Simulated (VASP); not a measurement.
# MnS with r2SCAN: from relaxation to properties, part 6 of 7

What structure does MnS take at this level, and what are its properties? The start is a computed cell from the Materials Project.

VASP 6.6.1, plane waves and PAW; the level of theory is named at each step.

So far, gap on the k-mesh (eV): step 3 (magnetic order: antiferromagnetic within the cell) 1.70; step 4 (magnetic order: antiferromagnetic, q = (0, 0, 1/2)) 0.809; step 8 (relaxing cell and atoms (r2SCAN)) 1.67; step 11 (density of states (r2SCAN)) 1.70.

## (12) Field gradients at the nuclei (r2SCAN)

Level of this step: r2SCAN, spin-polarised from an antiferromagnetic start; plane waves and PAW (Mn_pv, S) (VASP).

Field gradients probe how far the charge around each nucleus departs from cubic symmetry; LASPH keeps the non-spherical terms inside the spheres.

The input, INCAR:

```
SYSTEM = MnS
PREC = Accurate
ENCUT = 400
EDIFF = 1E-07
NELM = 100
ISMEAR = 0
SIGMA = 0.05
LREAL = .FALSE.
ALGO = Normal
METAGGA = R2SCAN
LASPH = .TRUE.
NBANDS = 27
ISPIN = 2
MAGMOM = 4.338 -4.338 0 0
LMAXMIX = 4
LORBIT = 11
LWAVE = .FALSE.
LCHARG = .FALSE.
KPAR = 8
LEFG = .TRUE.
```

The input, POSCAR:

```
MnS
1.0
   -3.6521368004      0.0000000000      0.0000000000
    1.8260684002     -3.1628432474      0.0000000000
    1.8260684002      1.0542810825      5.9296592904
Mn S
2 2
Direct
    0.0000000000      0.0000000000      0.0000000000
    0.0000000000      0.5000000000      0.5000000000
    0.4999991000      0.7499995500      0.2499986500
    0.5000009000      0.2500004500      0.7500013500
```

The input, KPOINTS:

```
Automatic mesh
0
Gamma
8 8 8
0 0 0
```

The projector-augmented-wave data sets are Mn_pv and S (PBE family, release 64).

Run with:

```sh
> mpirun -np 8 vasp_std
```

The log of the run:

```text
[... set-up lines as in an earlier step ...]
 entering main loop
       N       E                     dE             d eps       ncg     rms          rms(c)
DAV:   1     0.320018284440E+03    0.32002E+03   -0.18921E+04  7740   0.131E+03
DAV:   2    -0.318915772725E+02   -0.35191E+03   -0.34008E+03  7135   0.394E+02
DAV:   3    -0.578407219955E+02   -0.25949E+02   -0.25517E+02  8356   0.112E+02
DAV:   4    -0.585407775753E+02   -0.70006E+00   -0.69791E+00  8155   0.183E+01
DAV:   5    -0.585538078959E+02   -0.13030E-01   -0.13025E-01  8438   0.281E+00    0.163E+01
DAV:   6    -0.496841806243E+02    0.88696E+01   -0.25145E+01  8174   0.509E+01    0.184E+01
DAV:   7    -0.500194566704E+02   -0.33528E+00   -0.22240E+00  7402   0.125E+01    0.113E+01
DAV:   8    -0.499787806478E+02    0.40676E-01   -0.32657E-01  8628   0.715E+00    0.632E+00
DAV:   9    -0.499923702004E+02   -0.13590E-01   -0.11729E-01  7452   0.334E+00    0.114E+00
DAV:  10    -0.499908160741E+02    0.15541E-02   -0.30005E-02  7748   0.201E+00    0.307E-01
DAV:  11    -0.499914306926E+02   -0.61462E-03   -0.32639E-03  8608   0.429E-01    0.120E-01
DAV:  12    -0.499915400207E+02   -0.10933E-03   -0.33597E-04  7560   0.138E-01    0.681E-02
DAV:  13    -0.499918040882E+02   -0.26407E-03   -0.93943E-05  7957   0.563E-02    0.616E-02
DAV:  14    -0.499917830660E+02    0.21022E-04   -0.46644E-06  8156   0.189E-02    0.371E-02
DAV:  15    -0.499917823356E+02    0.73045E-06   -0.89439E-06  7782   0.230E-02    0.153E-02
DAV:  16    -0.499918073700E+02   -0.25034E-04   -0.12956E-06  7575   0.850E-03    0.247E-03
DAV:  17    -0.499917998511E+02    0.75189E-05   -0.12552E-07  4687   0.240E-03    0.164E-03
DAV:  18    -0.499917987730E+02    0.10781E-05   -0.20662E-08  4074   0.856E-04    0.652E-04
DAV:  19    -0.499917986252E+02    0.14781E-06   -0.86865E-09  3966   0.611E-04    0.208E-04
DAV:  20    -0.499917984034E+02    0.22180E-06   -0.14743E-09  3936   0.301E-04    0.902E-05
DAV:  21    -0.499917982956E+02    0.10773E-06   -0.28155E-10  3900   0.169E-04    0.567E-05
DAV:  22    -0.499917982988E+02   -0.31951E-08   -0.74983E-11  3867   0.659E-05
ion   1
     0.0000000    -0.0000000     0.0000000     0.3409472    -0.0000000    -0.0000000
     0.0000442    -0.0000000     0.0000000     0.3409472    -0.0000000    -0.0000000
     0.0000608    -0.0000000     0.0000000     0.3409472    -0.0000000    -0.0000000
     0.0000838    -0.0000000     0.0000000     0.3409472    -0.0000000    -0.0000000
     0.0001154    -0.0000000     0.0000000     0.3409472    -0.0000000    -0.0000000

     0.0000000    -0.0000000     0.0000001     0.6338054    -0.0000000    -0.0000006
     0.0000442    -0.0000000     0.0000001     0.6338046    -0.0000000    -0.0000006
     0.0000608    -0.0000000     0.0000001     0.6338032    -0.0000000    -0.0000006
     0.0000838    -0.0000000     0.0000001     0.6338003    -0.0000000    -0.0000006
     0.0001154    -0.0000000     0.0000001     0.6337947    -0.0000000    -0.0000006

ion   2
     0.0000000    -0.0000000     0.0000000     0.3409472    -0.0000000    -0.0000000
     0.0000442    -0.0000000     0.0000000     0.3409472    -0.0000000    -0.0000000
     0.0000608    -0.0000000     0.0000000     0.3409472    -0.0000000    -0.0000000
     0.0000838    -0.0000000     0.0000000     0.3409472    -0.0000000    -0.0000000
     0.0001154    -0.0000000     0.0000000     0.3409472    -0.0000000    -0.0000000

     0.0000000    -0.0000000     0.0000001     0.6338054    -0.0000000    -0.0000006
     0.0000442    -0.0000000     0.0000001     0.6338046    -0.0000000    -0.0000006
     0.0000608    -0.0000000     0.0000001     0.6338032    -0.0000000    -0.0000006
     0.0000838    -0.0000000     0.0000001     0.6338003    -0.0000000    -0.0000006
     0.0001154    -0.0000000     0.0000001     0.6337947    -0.0000000    -0.0000006

ion   3
     0.0000000    -0.0000000     0.0000000     0.2291869    -0.0000000    -0.0000000
     0.0000369    -0.0000000     0.0000000     0.2291869    -0.0000000    -0.0000000
     0.0000508    -0.0000000     0.0000000     0.2291869    -0.0000000    -0.0000000
     0.0000700    -0.0000000     0.0000000     0.2291869    -0.0000000    -0.0000000
     0.0000964    -0.0000000     0.0000000     0.2291869    -0.0000000    -0.0000000

     0.0000000    -0.0000000     0.0000000     3.6364174    -0.0000000    -0.0000000
     0.0000369    -0.0000000     0.0000000     3.6364070    -0.0000000    -0.0000000
     0.0000508    -0.0000000     0.0000000     3.6364006    -0.0000000    -0.0000000
     0.0000700    -0.0000000     0.0000000     3.6363901    -0.0000000    -0.0000000
     0.0000964    -0.0000000     0.0000000     3.6363728    -0.0000000    -0.0000000

ion   4
     0.0000000    -0.0000000     0.0000000     0.2291869    -0.0000000    -0.0000000
     0.0000369    -0.0000000     0.0000000     0.2291869    -0.0000000    -0.0000000
     0.0000508    -0.0000000     0.0000000     0.2291869    -0.0000000    -0.0000000
     0.0000700    -0.0000000     0.0000000     0.2291869    -0.0000000    -0.0000000
     0.0000964    -0.0000000     0.0000000     0.2291869    -0.0000000    -0.0000000

     0.0000000    -0.0000000     0.0000000     3.6364174    -0.0000000    -0.0000000
     0.0000369    -0.0000000     0.0000000     3.6364070    -0.0000000    -0.0000000
     0.0000508    -0.0000000     0.0000000     3.6364006    -0.0000000    -0.0000000
     0.0000700    -0.0000000     0.0000000     3.6363901    -0.0000000    -0.0000000
     0.0000964    -0.0000000     0.0000000     3.6363728    -0.0000000    -0.0000000

   1 F= -.49991798E+02 E0= -.49991798E+02  d E =-.504196E-22  mag=    -0.0000
```

Wall time 1.7 min (8 MPI ranks of AMD EPYC 7R43, shared host); peak memory 1.9 GiB; 14 min of CPU time.

OUTCAR, selected parts (step 12):

```text
   NELECT =      38.0000    total number of electrons

 E-fermi :   6.6147

 spin component 1
 k-point     1 :       0.0000    0.0000    0.0000
  band No.  band energies     occupation
    ...
     15       5.0237      1.00000
     16       5.0237      1.00000
     17       5.0827      1.00000
     18       5.1457      1.00000
     19       5.1459      1.00000
     20       8.6157      0.00000
     21       8.6164      0.00000
     22       8.7245      0.00000
     23      10.0023      0.00000
     24      10.0025      0.00000
    ...

 k-point     2 :       0.1250    0.0000   -0.0000
  band No.  band energies     occupation
    ...
     15       4.0925      1.00000
     16       4.4208      1.00000
     17       4.4725      1.00000
     18       5.6676      1.00000
     19       5.7408      1.00000
     20       8.5104      0.00000
     21       8.7838      0.00000
     22       8.7871      0.00000
     23       9.5690      0.00000
     24       9.5843      0.00000
    ...

  Total       -0.0035875     -0.0035875      0.0033090      0.0000000      0.0000000      0.0000000
  in kB       -0.0839165     -0.0839165      0.0774030      0.0000000      0.0000000      0.0000000
  external PRESSURE =      -0.0301433 kB  Pullay stress =       0.0000000 kB

 POSITION                                       TOTAL-FORCE (eV/Angst)
 -----------------------------------------------------------------------------------
      0.00000      0.00000      0.00000         0.000000      0.000000      0.000000
      1.82607     -1.05428      2.96483         0.000000      0.000000     -0.000000
      0.00000     -2.10856      1.48241        -0.000000     -0.000000      0.000000
     -0.00000      0.00000      4.44725         0.000000     -0.000000      0.000000
 -----------------------------------------------------------------------------------
    total drift:                                0.000000      0.000000      0.000000

  FREE ENERGIE OF THE ION-ELECTRON SYSTEM (eV)
  ---------------------------------------------------
  free  energy   TOTEN  =       -49.9917982988 eV

  energy  without entropy=      -49.9917982988  energy(sigma->0) =      -49.99179830

 Electric field gradients after diagonalization (V/A^2)
 (convention: |V_zz| > |V_xx| > |V_yy|)
----------------------------------------------------------------------
 ion       V_xx      V_yy      V_zz     asymmetry (V_yy - V_xx)/ V_zz
----------------------------------------------------------------------
   1       0.396     0.376    -0.772       0.025
   2       0.395     0.376    -0.772       0.025
   3       2.257     2.255    -4.512       0.000
   4       2.257     2.255    -4.512       0.000
----------------------------------------------------------------------

 magnetization (x)
# of ion       s       p       d       tot
------------------------------------------
    1        0.016   0.015   4.307   4.338
    2       -0.016  -0.015  -4.307  -4.338
    3        0.000   0.000   0.000   0.000
    4        0.000   0.000   0.000   0.000
--------------------------------------------------
tot          0.000   0.000  -0.000  -0.000

[... 12 parts as in an earlier step ...]

[... 10 further parts left out ...]
```

Numbers from this step:

```yaml
scf_cycles: 22
bands: 27
irreducible_k_points: 65
fermi_energy: 6.615 eV
pressure: -0.003014 GPa
valence_top_at_k: 0, 0, 0.5
conduction_bottom_at_k: 0.5, 0, 0
least_direct_gap_at_k: 0.5, 0, 0
gap_on_the_k_mesh: 1.673 eV
least_direct_gap_on_the_k_mesh: 2.119 eV
```

Electric field gradients, by row:

| atom | Vxx (V/Å²) | Vyy (V/Å²) | Vzz (V/Å²) | asymmetry |
| --- | --- | --- | --- | --- |
| Mn1 | 0.396 | 0.376 | -0.772 | 0.025 |
| Mn2 | 0.395 | 0.376 | -0.772 | 0.025 |
| S3 | 2.257 | 2.255 | -4.512 | 0 |
| S4 | 2.257 | 2.255 | -4.512 | 0 |

The largest gradient, -4.51 V/Å², sits on S3 and like sites; times the quadrupole moment of a nucleus that has one, it gives the coupling that NMR and NQR see.

## (13) Volume scan with r2SCAN

An equation of state needs energies on both sides of the minimum, all on one mesh and cutoff.

Changes to INCAR since step 12:

```diff
@@ -3,3 +3,3 @@
 ENCUT = 400
-EDIFF = 1E-07
+EDIFF = 1E-06
 NELM = 100
@@ -19,2 +19,2 @@
 KPAR = 8
-LEFG = .TRUE.
+ISIF = 2
```

The input, POSCAR:

```
MnS
1.0
   -3.5775824768      0.0000000000      0.0000000000
    1.7887912384     -3.0982773092      0.0000000000
    1.7887912384      1.0327591031      5.8086118703
Mn S
2 2
Direct
    0.0000000000      0.0000000000      0.0000000000
    0.0000000000      0.5000000000      0.5000000000
    0.4999991000      0.7499995500      0.2499986500
    0.5000009000      0.2500004500      0.7500013500
```

KPOINTS is that of step 12.

Run with:

```sh
> mpirun -np 8 vasp_std
```

The log of the run:

```text
[... set-up lines as in an earlier step ...]
 entering main loop
       N       E                     dE             d eps       ncg     rms          rms(c)
DAV:   1     0.326033113477E+03    0.32603E+03   -0.18881E+04  7636   0.132E+03
DAV:   2    -0.316969428026E+02   -0.35773E+03   -0.34631E+03  7117   0.401E+02
DAV:   3    -0.576841141008E+02   -0.25987E+02   -0.25525E+02  8297   0.113E+02
DAV:   4    -0.583832514981E+02   -0.69914E+00   -0.69687E+00  8123   0.184E+01
DAV:   5    -0.583962401423E+02   -0.12989E-01   -0.12985E-01  8426   0.283E+00    0.178E+01
DAV:   6    -0.496078730390E+02    0.87884E+01   -0.24917E+01  8078   0.516E+01    0.191E+01
DAV:   7    -0.499301581241E+02   -0.32229E+00   -0.23211E+00  7455   0.134E+01    0.117E+01
DAV:   8    -0.498963988415E+02    0.33759E-01   -0.35840E-01  8640   0.733E+00    0.637E+00
DAV:   9    -0.499083920875E+02   -0.11993E-01   -0.98949E-02  7594   0.292E+00    0.119E+00
DAV:  10    -0.499057479379E+02    0.26441E-02   -0.31989E-02  7946   0.205E+00    0.294E-01
DAV:  11    -0.499064575823E+02   -0.70964E-03   -0.31130E-03  8552   0.433E-01    0.115E-01
DAV:  12    -0.499064700142E+02   -0.12432E-04   -0.31795E-04  7641   0.132E-01    0.698E-02
DAV:  13    -0.499067428707E+02   -0.27286E-03   -0.87197E-05  8422   0.534E-02    0.618E-02
DAV:  14    -0.499067042933E+02    0.38577E-04   -0.46801E-06  7891   0.188E-02    0.357E-02
DAV:  15    -0.499067132198E+02   -0.89266E-05   -0.57687E-06  7486   0.192E-02    0.151E-02
DAV:  16    -0.499067393577E+02   -0.26138E-04   -0.10216E-06  4417   0.719E-03    0.244E-03
DAV:  17    -0.499067320421E+02    0.73156E-05   -0.18471E-07  4065   0.273E-03    0.234E-03
DAV:  18    -0.499067300012E+02    0.20409E-05   -0.37500E-08  4011   0.119E-03    0.649E-04
DAV:  19    -0.499067303322E+02   -0.33103E-06   -0.11273E-08  3969   0.813E-04
   1 F= -.49906730E+02 E0= -.49906730E+02  d E =-.335908E-18  mag=     0.0000
```

The job ended after 86 s (8 MPI ranks; peak memory 1.9 GiB).

Parts of OUTCAR (step 13):

```text
   ENCUT  =  400.0 eV  29.40 Ry    5.42 a.u.   5.83  5.83 10.05*2*pi/ulx,y,z

   NELECT =      38.0000    total number of electrons

 E-fermi :   7.4326

 spin component 1
 k-point     1 :       0.0000    0.0000    0.0000
  band No.  band energies     occupation
    ...
     15       5.6954      1.00000
     16       5.6954      1.00000
     17       5.7583      1.00000
     18       5.8257      1.00000
     19       5.8262      1.00000
     20       9.2548      0.00000
     21       9.2564      0.00000
     22       9.3951      0.00000
     23      10.8712      0.00000
     24      10.8720      0.00000
    ...

 k-point     2 :       0.1250    0.0000    0.0000
  band No.  band energies     occupation
    ...
     15       4.7031      1.00000
     16       5.1087      1.00000
     17       5.1203      1.00000
     18       6.4297      1.00000
     19       6.5278      1.00000
     20       9.1431      0.00000
     21       9.4498      0.00000
     22       9.4636      0.00000
     23      10.3488      0.00000
     24      10.3743      0.00000
    ...

  Total        2.4413029      2.4413029      2.3687368      0.0000000      0.0000000      0.0000000
  in kB       60.7505127     60.7505127     58.9447442      0.0000000      0.0000000      0.0000000
  external PRESSURE =      60.1485899 kB  Pullay stress =       0.0000000 kB

 POSITION                                       TOTAL-FORCE (eV/Angst)
 -----------------------------------------------------------------------------------
      0.00000      0.00000      0.00000        -0.000000     -0.000000     -0.000000
      1.78879     -1.03276      2.90431         0.000000     -0.000000     -0.000000
      0.00000     -2.06552      1.45215        -0.000000      0.000000      0.000000
     -0.00000      0.00000      4.35647        -0.000000      0.000000      0.000000
 -----------------------------------------------------------------------------------
    total drift:                               -0.000000     -0.000000     -0.000000

  FREE ENERGIE OF THE ION-ELECTRON SYSTEM (eV)
  ---------------------------------------------------
  free  energy   TOTEN  =       -49.9067303322 eV

  energy  without entropy=      -49.9067303322  energy(sigma->0) =      -49.90673033

 magnetization (x)
# of ion       s       p       d       tot
------------------------------------------
    1        0.014   0.015   4.247   4.276
    2       -0.014  -0.015  -4.247  -4.276
    3        0.000   0.000   0.000   0.000
    4        0.000   0.000   0.000   0.000
--------------------------------------------------
tot         -0.000   0.000   0.000  -0.000

[... 2 parts as in an earlier step ...]

[... 19 further parts left out ...]
```

The scan keeps the cell's shape and the fractional positions fixed.

This step gave:

- SCF cycles: 19
- free energy (TOTEN): -49.91 eV
- Fermi energy: 7.433 eV
- pressure: 6.015 GPa
- gap on the k-mesh: 1.439 eV
- least direct gap on the k-mesh: 1.892 eV

Spin moment in the PAW sphere by atom:

```csv
atom,spin moment in the PAW sphere (μB)
Mn1,4.28
Mn2,-4.28
S3,0.00
S4,0.00
```

The pressure here is 6.01 GPa.

## (14) Volume scan with r2SCAN (run 2)

INCAR is that of step 13.

The input, POSCAR:

```
MnS
1.0
   -3.6027775497      0.0000000000      0.0000000000
    1.8013887749     -3.1200968824      0.0000000000
    1.8013887749      1.0400322942      5.8495189355
Mn S
2 2
Direct
    0.0000000000      0.0000000000      0.0000000000
    0.0000000000      0.5000000000      0.5000000000
    0.4999991000      0.7499995500      0.2499986500
    0.5000009000      0.2500004500      0.7500013500
```

KPOINTS is that of step 13.

Run with:

```sh
> mpirun -np 8 vasp_std
```

The log of the run:

```text
[... set-up lines as in an earlier step ...]
 entering main loop
       N       E                     dE             d eps       ncg     rms          rms(c)
DAV:   1     0.325232450093E+03    0.32523E+03   -0.18883E+04  7700   0.132E+03
DAV:   2    -0.318113589390E+02   -0.35704E+03   -0.34508E+03  7131   0.398E+02
DAV:   3    -0.577632293565E+02   -0.25952E+02   -0.25518E+02  8260   0.113E+02
DAV:   4    -0.584519523015E+02   -0.68872E+00   -0.68663E+00  8186   0.183E+01
DAV:   5    -0.584649190833E+02   -0.12967E-01   -0.12964E-01  8335   0.280E+00    0.172E+01
DAV:   6    -0.496516046589E+02    0.88133E+01   -0.24975E+01  8161   0.514E+01    0.188E+01
DAV:   7    -0.499774308082E+02   -0.32583E+00   -0.22850E+00  7438   0.130E+01    0.116E+01
DAV:   8    -0.499406378919E+02    0.36793E-01   -0.34856E-01  8631   0.728E+00    0.635E+00
DAV:   9    -0.499533585675E+02   -0.12721E-01   -0.10534E-01  7583   0.307E+00    0.118E+00
DAV:  10    -0.499510971800E+02    0.22614E-02   -0.31200E-02  7859   0.203E+00    0.300E-01
DAV:  11    -0.499517822193E+02   -0.68504E-03   -0.31949E-03  8573   0.435E-01    0.116E-01
DAV:  12    -0.499518252909E+02   -0.43072E-04   -0.32430E-04  7641   0.135E-01    0.686E-02
DAV:  13    -0.499521062643E+02   -0.28097E-03   -0.90338E-05  8317   0.544E-02    0.618E-02
DAV:  14    -0.499520726311E+02    0.33633E-04   -0.46894E-06  7977   0.189E-02    0.364E-02
DAV:  15    -0.499520759451E+02   -0.33140E-05   -0.66012E-06  7522   0.204E-02    0.156E-02
DAV:  16    -0.499521040053E+02   -0.28060E-04   -0.10758E-06  4398   0.757E-03    0.251E-03
DAV:  17    -0.499520962324E+02    0.77729E-05   -0.19173E-07  4044   0.278E-03    0.221E-03
DAV:  18    -0.499520941264E+02    0.21060E-05   -0.38426E-08  3978   0.118E-03    0.590E-04
DAV:  19    -0.499520946082E+02   -0.48179E-06   -0.11076E-08  3891   0.766E-04
   1 F= -.49952095E+02 E0= -.49952095E+02  d E =-.385580E-12  mag=    -0.0000
```

It took 88 s on 8 MPI ranks; peak memory 1.9 GiB.

Parts of OUTCAR (step 14):

```text
   ENCUT  =  400.0 eV  29.40 Ry    5.42 a.u.   5.88  5.88 10.12*2*pi/ulx,y,z

   NELECT =      38.0000    total number of electrons

 E-fermi :   7.0677

 spin component 1
 k-point     1 :       0.0000    0.0000    0.0000
  band No.  band energies     occupation
    ...
     15       5.4617      1.00000
     16       5.4618      1.00000
     17       5.5233      1.00000
     18       5.5916      1.00000
     19       5.5917      1.00000
     20       9.0343      0.00000
     21       9.0350      0.00000
     22       9.1654      0.00000
     23      10.5696      0.00000
     24      10.5702      0.00000
    ...

 k-point     2 :       0.1250    0.0000   -0.0000
  band No.  band energies     occupation
    ...
     15       4.4920      1.00000
     16       4.8762      1.00000
     17       4.8878      1.00000
     18       6.1659      1.00000
     19       6.2550      1.00000
     20       8.9256      0.00000
     21       9.2206      0.00000
     22       9.2305      0.00000
     23      10.0787      0.00000
     24      10.1018      0.00000
    ...

  Total        1.5588275      1.5588275      1.5442568     -0.0000000      0.0000000      0.0000000
  in kB       37.9824495     37.9824495     37.6274192     -0.0000000      0.0000000      0.0000000
  external PRESSURE =      37.8641061 kB  Pullay stress =       0.0000000 kB

 POSITION                                       TOTAL-FORCE (eV/Angst)
 -----------------------------------------------------------------------------------
      0.00000      0.00000      0.00000         0.000000     -0.000000      0.000000
      1.80139     -1.04003      2.92476         0.000000     -0.000000      0.000000
      0.00000     -2.08006      1.46237        -0.000000      0.000000      0.000000
      0.00000      0.00000      4.38715         0.000000      0.000000      0.000000
 -----------------------------------------------------------------------------------
    total drift:                                0.000000     -0.000000     -0.000000

  FREE ENERGIE OF THE ION-ELECTRON SYSTEM (eV)
  ---------------------------------------------------
  free  energy   TOTEN  =       -49.9520946082 eV

  energy  without entropy=      -49.9520946082  energy(sigma->0) =      -49.95209461

 magnetization (x)
# of ion       s       p       d       tot
------------------------------------------
    1        0.015   0.015   4.269   4.298
    2       -0.015  -0.015  -4.269  -4.298
    3        0.000   0.000   0.000   0.000
    4        0.000   0.000   0.000   0.000
--------------------------------------------------
tot          0.000   0.000   0.000   0.000

[... 3 parts as in an earlier step ...]

[... 18 further parts left out ...]
```

Numbers from this step:

```yaml
free_energy_toten: -49.95 eV
fermi_energy: 7.068 eV
pressure: 3.786 GPa
gap_on_the_k_mesh: 1.521 eV
least_direct_gap_on_the_k_mesh: 1.971 eV
```

The pressure falls from 6.01 to 3.79 GPa.

The run ends at a pressure of 3.79 GPa.

(Part 6 of 7 ends here.)

[Lines on the potential files, build, host, timing and source positions are cut from VASP's logs without a mark.]

[Logs are printed without paths, hosts, clocks, repeated set-up lines and the standing remarks that a program may print on its own settings, such as how far it seeks lower states.]

[Hosts, paths, dates, database ids (printed as entryN), source tags and the programs' standing remarks are cut or masked in the printed files.]

[A measured line is paired with the nearest computed mode of its activity, which favours agreement.]

[In band tables of VASP the shares of atoms and orbitals are scaled to a sum of 1 inside the atoms' spheres.]
